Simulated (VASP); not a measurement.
Computed with PBE GGA, VASP's PBE PAW potentials (set 64) (plane waves; VASP 6.6.1).

A VASP calculation is set up with these files.

### INCAR
```
# general
SYSTEM  = Ga31InAs32
PREC    = Normal
ENCUT   = 400
LREAL   = Auto
LASPH   = T
ISYM    = 0
NELECT  = 258.0

# electronic loop
EDIFF   = 1E-5
NELM    = 100
NELMIN  = 4
ALGO    = Fast
LMAXMIX = 4

# smearing
ISMEAR  = 0
SIGMA   = 0.05

# functional
GGA     = PE

# ions
IBRION  = 2
NSW     = 60
ISIF    = 2
EDIFFG  = -0.03

# output
LWAVE   = T
LCHARG  = F
```

**KPOINTS**
```
Automatic mesh
0
Gamma
1 1 1
0 0 0
```

POSCAR:
```
Ga31InAs32
1
   11.5222104216     0.0000000000     0.0000000000
    0.0000000000    11.5222104216    -0.0000000000
   -0.0000000000    -0.0000000000    11.5222104216
Ga As In
31 32 1
Direct
  0.5000000000   0.0000000000   0.0000000000
  0.7500000000   0.2500000000   0.0000000000
  0.7500000000   0.0000000000   0.2500000000
  0.0000000000   0.0000000000   0.0000000000
  0.2500000000   0.2500000000   0.0000000000
  0.5000000000   0.5000000000   0.0000000000
  0.7500000000   0.7500000000   0.0000000000
  0.2500000000   0.0000000000   0.2500000000
  0.5000000000   0.2500000000   0.2500000000
  0.7500000000   0.5000000000   0.2500000000
  0.5000000000   0.0000000000   0.5000000000
  0.7500000000   0.2500000000   0.5000000000
  0.7500000000   0.0000000000   0.7500000000
  0.0000000000   0.5000000000   0.0000000000
  0.2500000000   0.7500000000   0.0000000000
  0.0000000000   0.2500000000   0.2500000000
  0.2500000000   0.5000000000   0.2500000000
  0.5000000000   0.7500000000   0.2500000000
  0.0000000000   0.0000000000   0.5000000000
  0.2500000000   0.2500000000   0.5000000000
  0.7500000000   0.7500000000   0.5000000000
  0.2500000000   0.0000000000   0.7500000000
  0.5000000000   0.2500000000   0.7500000000
  0.7500000000   0.5000000000   0.7500000000
  0.0000000000   0.7500000000   0.2500000000
  0.0000000000   0.5000000000   0.5000000000
  0.2500000000   0.7500000000   0.5000000000
  0.0000000000   0.2500000000   0.7500000000
  0.2500000000   0.5000000000   0.7500000000
  0.5000000000   0.7500000000   0.7500000000
  0.0000000000   0.7500000000   0.7500000000
  0.6250000000   0.1250000000   0.1250000000
  0.8750000000   0.3750000000   0.1250000000
  0.8750000000   0.1250000000   0.3750000000
  0.1250000000   0.1250000000   0.1250000000
  0.3750000000   0.3750000000   0.1250000000
  0.6250000000   0.6250000000   0.1250000000
  0.8750000000   0.8750000000   0.1250000000
  0.3750000000   0.1250000000   0.3750000000
  0.6254130000   0.3791350000   0.3785160000
  0.8750000000   0.6250000000   0.3750000000
  0.6250000000   0.1250000000   0.6250000000
  0.8750000000   0.3750000000   0.6250000000
  0.8750000000   0.1250000000   0.8750000000
  0.1250000000   0.6250000000   0.1250000000
  0.3750000000   0.8750000000   0.1250000000
  0.1250000000   0.3750000000   0.3750000000
  0.3759360000   0.6266890000   0.3753570000
  0.6250000000   0.8750000000   0.3750000000
  0.1250000000   0.1250000000   0.6250000000
  0.3760740000   0.3791450000   0.6264650000
  0.6228940000   0.6213760000   0.6265390000
  0.8750000000   0.8750000000   0.6250000000
  0.3750000000   0.1250000000   0.8750000000
  0.6250000000   0.3750000000   0.8750000000
  0.8750000000   0.6250000000   0.8750000000
  0.1250000000   0.8750000000   0.3750000000
  0.1250000000   0.6250000000   0.6250000000
  0.3750000000   0.8750000000   0.6250000000
  0.1250000000   0.3750000000   0.8750000000
  0.3750000000   0.6250000000   0.8750000000
  0.6250000000   0.8750000000   0.8750000000
  0.1250000000   0.8750000000   0.8750000000
  0.4995300000   0.4975620000   0.5034130000
```

POTCAR, in this order: Ga As In (PBE.64 set). Program: vasp_gam.

**Question.** What will the output report for the largest plane-wave count and the FFT grid (NGX, NGY, NGZ)?

**Answer.** 
- largest plane-wave count = 13913
- FFT grid (NGX, NGY, NGZ) = 56 × 56 × 56

The cell is a supercell with a defect, built from GaAs (zinc blende): In_Ga, charge -2. The run is not spin-polarised, so no state with unpaired spins was tried.
